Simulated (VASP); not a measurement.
Data:

```
CELL_PARAMETERS angstrom
      1.81054    -3.13595     0.00000
      1.81054     3.13595     0.00000
      0.00000     0.00000     5.72935
ATOMIC_POSITIONS crystal
  Tl 0.33333 0.66667 0.25000
  Tl 0.66667 0.33333 0.75000
```

These are RPBE GGA, VASP's PBE PAW potentials (set 64) (plane waves; VASP) values and carry that method's errors. Run with 520 eV cut-off, 12×12×7 Γ-centred mesh, first-order Methfessel-Paxton smearing of 0.10 eV, potentials Tl_d.

**Question.** The ions and cell shape at fixed volume are relaxed. What does this cell relax into?

**Answer.** 
```
CELL_PARAMETERS angstrom
      1.83445    -3.17736     0.00000
      1.83445     3.17736     0.00000
      0.00000     0.00000     5.58098
ATOMIC_POSITIONS crystal
  Tl 0.33333 0.66667 0.25000
  Tl 0.66667 0.33333 0.75000
```
Space group P6_3/mmc (194), at a tolerance of 0.03 Å.

**Question.** How much energy does the relaxation gain?

**Answer.** The energy (σ→0) changes by -3.8 meV/atom, in 5 ionic steps.

The compound is Tl in the hcp structure. This cell is one point of a volume scan, at 0.97 of the reference volume. Symmetry was kept, so distortions that lower it aren't found.
